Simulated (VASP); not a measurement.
The cell holds one MgS (rock salt) (100) slab, with vacuum along c, ions free to move until forces fall under 0.03 eV/Å, no reconstruction beyond this cell, dipole correction on. Ionisation potential and electron affinity count from the cell's own band edges, surface states included.

Given:

```
CELL_PARAMETERS angstrom
      3.69295     0.00000     0.00000
      0.00000     3.69295     0.00000
      0.00000     0.00000    30.73310
ATOMIC_POSITIONS crystal
  Mg 0.00000 0.50000 0.29173
  Mg 0.50000 0.00000 0.37031
  Mg 0.00000 0.50000 0.45822
  Mg 0.50000 0.00000 0.54178
  Mg 0.00000 0.50000 0.62969
  Mg 0.50000 0.00000 0.70827
  S  0.00000 0.50000 0.37335
  S  0.50000 0.00000 0.28477
  S  0.00000 0.50000 0.54301
  S  0.50000 0.00000 0.45699
  S  0.00000 0.50000 0.71523
  S  0.50000 0.00000 0.62665
```

These are PBE GGA, VASP's PBE PAW potentials (set 64) (plane waves; VASP) values and carry that method's errors. Settings: 400 eV cut-off, 6×6×1 Γ-centred mesh, Gaussian smearing of 0.050 eV, potentials Mg S.

```yaml
surface_energy: 0.40 J/m²
ionisation_potential: 5.51 eV
electron_affinity: 2.73 eV
```

The cell is a thin slab with vacuum, built from MgS (rock salt): (100) face.
